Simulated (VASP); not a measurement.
Consider the following.

```yaml
crystal:
  lattice:
    - [0.00000, 2.32521, 2.32521]
    - [2.32521, 0.00000, 2.32521]
    - [2.32521, 2.32521, 0.00000]
  atoms:
    - { symbol: In, position: [0.00000, 0.00000, 0.00000] }
    - { symbol: N, position: [0.50000, 0.50000, 0.50000] }
```

Calculation: PBEsol GGA, VASP's PBE PAW potentials (set 64) (plane waves; VASP). Run with 520 eV cut-off, Gaussian smearing of 0.050 eV, potentials In_d N.

Question: Give the energies of bands 7 to 10 at the high-symmetry points, in eV from the Fermi level.

Answer: 
| band | Γ | X | U | L | W |
|---|---|---|---|---|---|
| 7 | -0.85 | -5.84 | -4.96 | -6.74 | -4.29 |
| 8 | -0.85 | -2.65 | -4.70 | 0.00 | -4.29 |
| 9 | -0.85 | -2.65 | -1.73 | 0.00 | -3.77 |
| 10 | 0.00 | 0.51 | 2.86 | 3.08 | 4.39 |

It has no gap at this level: it comes out as a metal or semimetal.

The structure was generated: InN was put into the rock salt type (Fm-3m), which need not be its known phase. It was relaxed first.
